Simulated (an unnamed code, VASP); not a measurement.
# Cross-check of SiC between VASP and the unnamed code, part 2 of 3

One calculation is typed for both programs; each brings its own data sets. How far apart do they land? The cell is generated by rule, not measured, and may not be a known phase. The cell is taken from a series of runs on this material, whose earlier steps may have relaxed, scaled, displaced or heated it; both programs get it as it stands.

VASP 6.6.1 and the unnamed code.

So far: The starting structure; the unnamed code: zone-centre phonons, LDA.

## Step 3: VASP: zone-centre phonons, LDA

Level of this step: LDA; plane waves and PAW (Si, C); invented cell (VASP).

The same cell, functional (in two slightly different forms), mesh and smearing now go to VASP, with its own data sets.

Lines of VASP's logs that name or quote its potential files are left out.

Contents of INCAR:

```
SYSTEM = SiC
PREC = Accurate
ENCUT = 600
EDIFF = 1E-08
NELM = 120
ISMEAR = 0
SIGMA = 0.02
LREAL = .FALSE.
ALGO = Normal
GGA = CA
NBANDS = 24
LORBIT = 11
LWAVE = .FALSE.
LCHARG = .FALSE.
ISIF = 2
IBRION = 8
LASPH = .TRUE.
GGA_COMPAT = .FALSE.
KPAR = 2
```

Contents of POSCAR:

```
SiC
1.0
    2.5476228350      0.0000000000      0.0000000000
    0.0000000000      2.7645783242      0.0000000000
    0.0000000000      0.0000000000     11.8280726264
Si C
4 4
Direct
    0.0000000000      0.0000000000      0.9030276299
    0.5000000000      0.0000000000      0.0804506376
    0.5000000000      0.5000000000      0.2945493624
    0.0000000000      0.5000000000      0.4719723701
    0.0000000000      0.0000000000      0.5784821194
    0.5000000000      0.0000000000      0.6486641084
    0.5000000000      0.5000000000      0.7263358916
    0.0000000000      0.5000000000      0.7965178806
```

Contents of KPOINTS:

```
Automatic mesh
0
Gamma
8 8 4
0 0 0
```

The projector-augmented-wave data sets are Si and C (LDA family, release 64).

Run with:

```bash
$ mpirun -np 2 vasp_std
```

Log:

```text
[banner, memory and clock lines left out]
running    2 mpi-ranks, on    1 nodes
 distrk:  each k-point on    1 cores,    2 groups
 distr:  one band on    1 cores,    1 groups

 POSCAR found type information on POSCAR SiC
 POSCAR found :  2 types and       8 ions
 LDA part: xc-table for (Slater(with rela. corr.)+CA(PZ))
 , standard interpolation
 POSCAR, INCAR and KPOINTS ok, starting setup
 FFT: planning ... GRIDC
 FFT: planning ... GRID_SOFT
 FFT: planning ... GRID
 WAVECAR not read
 entering main loop
       N       E                     dE             d eps       ncg     rms          rms(c)
DAV:   1     0.873214621765E+02    0.87321E+02   -0.15808E+04  3600   0.135E+03
DAV:   2    -0.559867073618E+02   -0.14331E+03   -0.13346E+03  4640   0.210E+02
DAV:   3    -0.643257907156E+02   -0.83391E+01   -0.82118E+01  4784   0.497E+01
DAV:   4    -0.644535636841E+02   -0.12777E+00   -0.12751E+00  4608   0.703E+00
DAV:   5    -0.644568498049E+02   -0.32861E-02   -0.32842E-02  4896   0.101E+00    0.127E+01
DAV:   6    -0.612629301286E+02    0.31939E+01   -0.63609E+00  4616   0.177E+01    0.683E+00
DAV:   7    -0.610991023533E+02    0.16383E+00   -0.25214E+00  4232   0.844E+00    0.362E+00
DAV:   8    -0.610137056078E+02    0.85397E-01   -0.18375E-01  4504   0.267E+00    0.123E+00
DAV:   9    -0.610061238644E+02    0.75817E-02   -0.31730E-02  4672   0.945E-01    0.344E-01
DAV:  10    -0.610056707821E+02    0.45308E-03   -0.22734E-03  4768   0.300E-01    0.121E-01
DAV:  11    -0.610056234744E+02    0.47308E-04   -0.29487E-04  4528   0.108E-01    0.401E-02
DAV:  12    -0.610056252793E+02   -0.18049E-05   -0.38589E-05  4504   0.352E-02    0.146E-02
DAV:  13    -0.610056241209E+02    0.11584E-05   -0.72265E-06  4584   0.159E-02    0.308E-03
DAV:  14    -0.610056240060E+02    0.11487E-06   -0.79740E-07  4488   0.536E-03    0.108E-03
DAV:  15    -0.610056240109E+02   -0.49681E-08   -0.10829E-07  4640   0.185E-03    0.424E-04
DAV:  16    -0.610056240077E+02    0.32842E-08   -0.11357E-08  3240   0.632E-04
   1 F= -.61005624E+02 E0= -.61005444E+02  d E =-.360339E-03
 Linear response reoptimize wavefunctions to high precision
DAV:   1    -0.610056240079E+02   -0.23283E-09   -0.27194E-09  3080   0.316E-04
DAV:   2    -0.610056240079E+02   -0.63665E-11   -0.54442E-10  2864   0.136E-04
 Linear response DOF=          12
 Linear response progress:
  Degree of freedom:   1/ 12
       N       E                     dE             d eps       ncg     rms          rms(c)
RMM:   1    -0.103762312847E-01   -0.10376E-01   -0.70636E-03  8708   0.514E-01
RMM:   2    -0.973635797071E-02    0.63987E-03   -0.40991E-04  6790   0.111E-01    0.653E-02
RMM:   3    -0.968321222950E-02    0.53146E-04   -0.22746E-05  7286   0.247E-02    0.389E-02
RMM:   4    -0.969084647130E-02   -0.76342E-05   -0.27885E-05  7136   0.254E-02    0.446E-03
RMM:   5    -0.968024267656E-02    0.10604E-04   -0.12162E-06  7348   0.588E-03    0.719E-04
RMM:   6    -0.968155578645E-02   -0.13131E-05   -0.24440E-08  7551   0.775E-04    0.372E-04
RMM:   7    -0.968175731865E-02   -0.20153E-06   -0.36618E-09  7579   0.233E-04    0.296E-05
RMM:   8    -0.968177610660E-02   -0.18788E-07    0.22837E-09  7789   0.549E-05    0.138E-05
RMM:   9    -0.968175532773E-02    0.20779E-07   -0.28414E-09  7924   0.235E-05    0.666E-06
RMM:  10    -0.968174723263E-02    0.80951E-08    0.24164E-09  7975   0.139E-05    0.136E-06
 first order change of Fermi-energy  -0.23572E-03
 force on displaced ion       1 direction 1 :  -5.176   0.000   0.001
 Linear response progress:
  Degree of freedom:   2/ 12
       N       E                     dE             d eps       ncg     rms          rms(c)
RMM:   1    -0.164732281293E-01   -0.16473E-01    0.18814E-03 10239   0.741E-01
RMM:   2    -0.149750170141E-01    0.14982E-02   -0.13302E-03  6835   0.191E-01    0.132E-01
RMM:   3    -0.149230670621E-01    0.51950E-04   -0.20316E-04  7085   0.608E-02    0.728E-02
RMM:   4    -0.150794318411E-01   -0.15636E-03   -0.17306E-04  6949   0.538E-02    0.904E-03
RMM:   5    -0.150554277642E-01    0.24004E-04   -0.18988E-06  7329   0.110E-02    0.210E-03
RMM:   6    -0.150574832387E-01   -0.20555E-05    0.26240E-07  7500   0.148E-03    0.804E-04
RMM:   7    -0.150589429765E-01   -0.14597E-05    0.50305E-08  7639   0.415E-04    0.379E-04
RMM:   8    -0.150587995132E-01    0.14346E-06   -0.90318E-08  7823   0.196E-04    0.535E-05
RMM:   9    -0.150587893013E-01    0.10212E-07   -0.10007E-07  7904   0.621E-05    0.170E-05
RMM:  10    -0.150588056762E-01   -0.16375E-07   -0.83218E-08  7982   0.296E-05    0.234E-06
RMM:  11    -0.150588069745E-01   -0.12983E-08    0.34223E-08  8093   0.161E-05    0.118E-06
 first order change of Fermi-energy  -0.20563E-03
 force on displaced ion       1 direction 2 :   0.000 -14.759   0.007
 Linear response progress:
  Degree of freedom:   3/ 12
       N       E                     dE             d eps       ncg     rms          rms(c)
[...]
RMM:   1    -0.478205585184E-01   -0.47821E-01   -0.13965E-03  9034   0.752E-01
RMM:   2    -0.407878407569E-01    0.70327E-02   -0.19414E-03  5746   0.204E-01    0.996E-02
RMM:   3    -0.408084020599E-01   -0.20561E-04   -0.44067E-04  5825   0.593E-02    0.494E-02
RMM:   4    -0.408505971799E-01   -0.42195E-04   -0.46482E-05  6170   0.227E-02    0.236E-02
[...]
RMM:  10    -0.125930508617E+00    0.19325E-06    0.45290E-07  7844   0.666E-05    0.421E-06
RMM:  11    -0.125930528620E+00   -0.20003E-07    0.50515E-07  8328   0.345E-05    0.187E-06
RMM:  12    -0.125930522686E+00    0.59341E-08    0.28837E-07  7728   0.281E-05    0.402E-07
RMM:  13    -0.125930525990E+00   -0.33037E-08    0.31376E-07  6272   0.264E-05    0.168E-07
RMM:  14    -0.125930526080E+00   -0.90429E-10    0.33521E-07  5390   0.261E-05    0.662E-08
 first order change of Fermi-energy   0.24372E-04
 force on displaced ion       5 direction 2 :   0.000 -21.169  -0.007
 Linear response progress:
  Degree of freedom:   9/ 12
       N       E                     dE             d eps       ncg     rms          rms(c)
RMM:   1    -0.156865122951E+00   -0.15687E+00    0.91634E-02  8165   0.200E+00
RMM:   2    -0.142864159844E+00    0.14001E-01   -0.91518E-03  5757   0.530E-01    0.229E-01
RMM:   3    -0.142497280977E+00    0.36688E-03   -0.27214E-03  6009   0.211E-01    0.118E-01
RMM:   4    -0.142886967838E+00   -0.38969E-03   -0.41154E-04  6044   0.879E-02    0.512E-02
RMM:   5    -0.143112734459E+00   -0.22577E-03   -0.54523E-05  5960   0.326E-02    0.166E-02
RMM:   6    -0.143155919656E+00   -0.43185E-04   -0.67766E-06  6149   0.107E-02    0.534E-03
RMM:   7    -0.143135362223E+00    0.20557E-04   -0.54561E-07  6268   0.441E-03    0.137E-03
RMM:   8    -0.143127098301E+00    0.82639E-05    0.77876E-08  6381   0.139E-03    0.350E-04
RMM:   9    -0.143126398600E+00    0.69970E-06    0.66328E-08  6560   0.517E-04    0.157E-04
RMM:  10    -0.143126413177E+00   -0.14577E-07    0.37739E-07  6583   0.224E-04    0.461E-05
RMM:  11    -0.143126459232E+00   -0.46055E-07    0.39934E-07  6777   0.899E-05    0.186E-05
RMM:  12    -0.143126448867E+00    0.10365E-07    0.15446E-07  6684   0.529E-05    0.763E-06
RMM:  13    -0.143126458450E+00   -0.95827E-08    0.70388E-08  6841   0.325E-05    0.226E-06
 first order change of Fermi-energy  -0.62813E-01
 force on displaced ion       5 direction 3 :   0.000   0.000 -35.359
 Linear response progress:
  Degree of freedom:  10/ 12
       N       E                     dE             d eps       ncg     rms          rms(c)
RMM:   1    -0.120248937566E+00   -0.12025E+00    0.11360E-01 10294   0.189E+00
RMM:   2    -0.112544475312E+00    0.77045E-02   -0.82791E-03  6996   0.496E-01    0.188E-01
RMM:   3    -0.112743695374E+00   -0.19922E-03   -0.68491E-04  7024   0.131E-01    0.102E-01
RMM:   4    -0.113462973198E+00   -0.71928E-03   -0.55830E-04  6910   0.111E-01    0.140E-02
RMM:   5    -0.113379139181E+00    0.83834E-04   -0.13501E-05  7343   0.206E-02    0.296E-03
RMM:   6    -0.113378936465E+00    0.20272E-06   -0.39479E-07  7592   0.274E-03    0.691E-04
RMM:   7    -0.113375698785E+00    0.32377E-05    0.12432E-08  7691   0.710E-04    0.225E-04
RMM:   8    -0.113374896146E+00    0.80264E-06   -0.44563E-08  7852   0.214E-04    0.691E-05
RMM:   9    -0.113374964733E+00   -0.68587E-07   -0.12427E-07  7993   0.710E-05    0.370E-05
RMM:  10    -0.113375007171E+00   -0.42438E-07    0.39832E-08  7973   0.452E-05    0.320E-06
RMM:  11    -0.113374987599E+00    0.19572E-07    0.33547E-08  8221   0.321E-05    0.135E-06
RMM:  12    -0.113374993737E+00   -0.61387E-08    0.82350E-09  7721   0.284E-05    0.325E-07
 first order change of Fermi-energy   0.26515E-03
 force on displaced ion       6 direction 1 : -36.438   0.000  -0.004
 Linear response progress:
  Degree of freedom:  11/ 12
       N       E                     dE             d eps       ncg     rms          rms(c)
RMM:   1    -0.118809712978E+00   -0.11881E+00    0.10442E-01  9974   0.186E+00
RMM:   2    -0.111509936483E+00    0.72998E-02   -0.67095E-03  6946   0.478E-01    0.164E-01
RMM:   3    -0.111805837858E+00   -0.29590E-03   -0.57282E-04  7051   0.114E-01    0.898E-02
RMM:   4    -0.112358039606E+00   -0.55220E-03   -0.42381E-04  6867   0.892E-02    0.129E-02
RMM:   5    -0.112276162368E+00    0.81877E-04    0.25972E-06  7349   0.182E-02    0.346E-03
RMM:   6    -0.112254712873E+00    0.21449E-04    0.24888E-06  7521   0.317E-03    0.727E-04
RMM:   7    -0.112254373143E+00    0.33973E-06   -0.97151E-07  7638   0.843E-04    0.180E-04
RMM:   8    -0.112253482332E+00    0.89081E-06   -0.15611E-07  7920   0.188E-04    0.706E-05
RMM:   9    -0.112253454200E+00    0.28131E-07   -0.16453E-07  7945   0.575E-05    0.352E-05
RMM:  10    -0.112253575966E+00   -0.12177E-06   -0.28904E-07  7910   0.411E-05    0.374E-06
RMM:  11    -0.112253555797E+00    0.20168E-07   -0.46588E-08  8155   0.260E-05    0.163E-06
RMM:  12    -0.112253567456E+00   -0.11659E-07   -0.59848E-08  7671   0.223E-05    0.332E-07
RMM:  13    -0.112253568256E+00   -0.80058E-09   -0.22552E-08  5932   0.211E-05    0.927E-08
 first order change of Fermi-energy   0.14281E-03
 force on displaced ion       6 direction 2 :   0.000 -14.553   0.003
 Linear response progress:
  Degree of freedom:  12/ 12
       N       E                     dE             d eps       ncg     rms          rms(c)
RMM:   1    -0.142927123677E+00   -0.14293E+00    0.17180E-01  8705   0.202E+00
RMM:   2    -0.135206893785E+00    0.77202E-02   -0.89631E-03  5807   0.536E-01    0.158E-01
RMM:   3    -0.135290410299E+00   -0.83517E-04   -0.71057E-04  5986   0.124E-01    0.884E-02
RMM:   4    -0.135571560525E+00   -0.28115E-03   -0.20373E-04  6035   0.640E-02    0.232E-02
RMM:   5    -0.135627768913E+00   -0.56208E-04   -0.13150E-05  6162   0.145E-02    0.514E-03
RMM:   6    -0.135612037414E+00    0.15731E-04   -0.90375E-08  6291   0.344E-03    0.243E-03
RMM:   7    -0.135595552664E+00    0.16485E-04    0.42636E-07  6132   0.212E-03    0.602E-04
RMM:   8    -0.135592251465E+00    0.33012E-05    0.86664E-08  6458   0.628E-04    0.242E-04
RMM:   9    -0.135592521695E+00   -0.27023E-06   -0.23817E-07  6533   0.162E-04    0.961E-05
RMM:  10    -0.135592537504E+00   -0.15809E-07   -0.46934E-07  6597   0.779E-05    0.178E-05
RMM:  11    -0.135592552384E+00   -0.14881E-07   -0.30287E-07  6745   0.426E-05    0.590E-06
RMM:  12    -0.135592570433E+00   -0.18048E-07   -0.23843E-07  6946   0.306E-05    0.218E-06
RMM:  13    -0.135592570916E+00   -0.48368E-09   -0.19575E-07  6873   0.272E-05    0.672E-07
RMM:  14    -0.135592570205E+00    0.71152E-09   -0.19415E-07  5307   0.258E-05    0.273E-07
RMM:  15    -0.135592569495E+00    0.70948E-09   -0.17077E-07  4892   0.257E-05    0.885E-08
 first order change of Fermi-energy  -0.36616E-01
 force on displaced ion       6 direction 3 :   0.000   0.000 -38.931
 Linear response finished
```

Hardware: 2 MPI ranks of AMD EPYC 9R45 (Zen 5), shared host.

[end of part 2 of 3]

[Lines on the potential files, build, host, timing and source positions are cut from VASP's logs without a mark.]

[Logs are printed without paths, hosts, clocks, repeated set-up lines and the standing remarks that a program may print on its own settings, such as how far it seeks lower states.]

[Hosts, paths, dates, database ids (printed as entryN), source tags and the programs' standing remarks are cut or masked in the printed files.]

[VASP runs that did not converge can be left out without a line of their own.]
